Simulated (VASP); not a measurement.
Crystal: CaMg.

```
Ca Mg
1.0
     0.00000    2.71235    2.71235
     2.71235    0.00000    2.71235
     2.71235    2.71235    0.00000
Ca Mg
1 1
Direct
  0.50000 0.50000 0.50000
  0.00000 0.00000 0.00000
```

The cell was built by a generator and needn't be a form met in nature.

The cell isn't the ideal one: species swapped into the YbS type (Fm-3m, No. 225).

* Program: VASP 6.6.1
* Task: relaxation of cell and atoms
* Functional: PBE
* Potentials or basis: VASP PAW PBE potentials, release 64 (Ca_sv, Mg)
* Cutoff: 600 eV
* k mesh: 6 × 6 × 6
* Occupations: gaussian, width 0.1 eV
* Spin: no spin polarisation

At the start: pressure 30.1 GPa; volume 19.95 Å³/atom.

Problem. How do energy, volume and symmetry change on relaxing?

Solution. Over 5 steps the energy falls by 971.8 meV/atom and the volume is 36.00 Å³/atom (+80.4 %); space group Fm-3m (No. 225, to 0.05 Å).

Step by step:
| step | energy change (eV) | largest force (eV/Å) | pressure (GPa) | volume (Å³) |
| --- | --- | --- | --- | --- |
| 1 | 0.0000 | 0.0000 | 30.11 | 39.91 |
| 2 | -1.9089 | 0.0000 | 1.94 | 65.73 |
| 3 | -1.9385 | 0.0000 | 0.69 | 69.38 |
| 4 | -1.9237 | 0.0000 | -1.17 | 77.09 |
| 5 | -1.9437 | 0.0000 | -0.04 | 72.00 |

Final structure:
```yaml
crystal:
  lattice:
    - [0.00000, 3.30198, 3.30198]
    - [3.30198, 0.00000, 3.30198]
    - [3.30198, 3.30198, 0.00000]
  atoms:
    - { symbol: Ca, position: [0.50000, 0.50000, 0.50000] }
    - { symbol: Mg, position: [0.00000, 0.00000, 0.00000] }
```

Caveat: the volume moved by over 15 % at a fixed basis, so the end points are rough.

Time and hardware: the PBE cell relaxation behind this (2 atoms in its input) took 56 s of wall time on one MPI rank of Intel Xeon Platinum 8375C (Ice Lake). Command: `mpirun -np 1 vasp_std > vasp.out`. The host was shared, so the time is rough.
